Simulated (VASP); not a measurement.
Consider the following.

```xyz
6
Lattice="1.6749 -2.9010 0.0000 1.6749 2.9010 0.0000 0.0000 0.0000 17.0911" Properties=species:S:1:pos:R:3 pbc="T T T"
W      1.6749     0.9670     4.2728
W      1.6749    -0.9670    12.8184
Se     1.6749     0.9670    14.4981
Se     1.6749    -0.9670     5.9525
Se     1.6749    -0.9670     2.5931
Se     1.6749     0.9670    11.1386
```

Level of theory: RPBE GGA, VASP's PBE PAW potentials (set 64) (plane waves; VASP). Settings: 520 eV cut-off, 9×9×2 Γ-centred mesh, tetrahedra with Blöchl corrections, potentials W_sv Se.

The cores are frozen, which limits the accuracy of field gradients. Without a dispersion term in the relaxation, distances and binding between the weakly bound layers, chains or molecules are unreliable, and so is what depends on them.

Problem. Give the principal components of the electric field gradient (V/Å²) and the asymmetry η at each nucleus.

Solution. 
| atom | Vxx | Vyy | Vzz | η |
|---|---|---|---|---|
| W1 | 75.8 | 75.8 | -151.6 | 0.00 |
| W2 | 75.8 | 75.8 | -151.6 | 0.00 |
| Se3 | 41.5 | 41.5 | -83.0 | 0.00 |
| Se4 | 41.5 | 41.5 | -83.0 | 0.00 |
| Se5 | 41.5 | 41.5 | -83.0 | 0.00 |
| Se6 | 41.5 | 41.5 | -83.0 | 0.00 |

The compound is WSe2 in the 2H layered structure. It was relaxed first, which changed the volume by +38 %.
